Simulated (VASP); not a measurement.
```xyz
2
Lattice="0.0000 2.2363 2.2363 2.2363 0.0000 2.2363 2.2363 2.2363 0.0000" Properties=species:S:1:pos:R:3 pbc="T T T"
Sc     0.0000     0.0000     0.0000
N      2.2363     2.2363     2.2363
```

The numbers are results of PBEsol GGA, VASP's PBE PAW potentials (set 64) (plane waves; VASP), not measurements. Numerical set-up: 650 eV cut-off, 13×13×13 Γ-centred mesh, first-order Methfessel-Paxton smearing of 0.10 eV, potentials Sc_sv N.

Finite-difference elastic constants of metals are sensitive to mesh and smearing; shear constants can be off by tens of GPa.

**Question.** Give the elastic stiffness tensor with the ions relaxed (GPa, in the frame of the cell).

**Answer.** 
```csv
,xx,yy,zz,yz,xz,xy
xx,428,106,106,0.0,0.0,0.0
yy,106,428,106,0.0,0.0,0.0
zz,106,106,428,0.0,0.0,0.0
yz,0.0,0.0,0.0,171,0.0,0.0
xz,0.0,0.0,0.0,0.0,171,0.0
xy,0.0,0.0,0.0,0.0,0.0,171
```

**Question.** Predict the Hill bulk modulus, Hill shear modulus, Young's modulus, Poisson's ratio.

**Answer.** 
The Hill bulk modulus is 214 GPa and the Hill shear modulus is 166 GPa. The Young's modulus is 3960 kbar and the Poisson's ratio comes out as 0.191.

The compound is ScN in the rock salt structure. It was relaxed first.
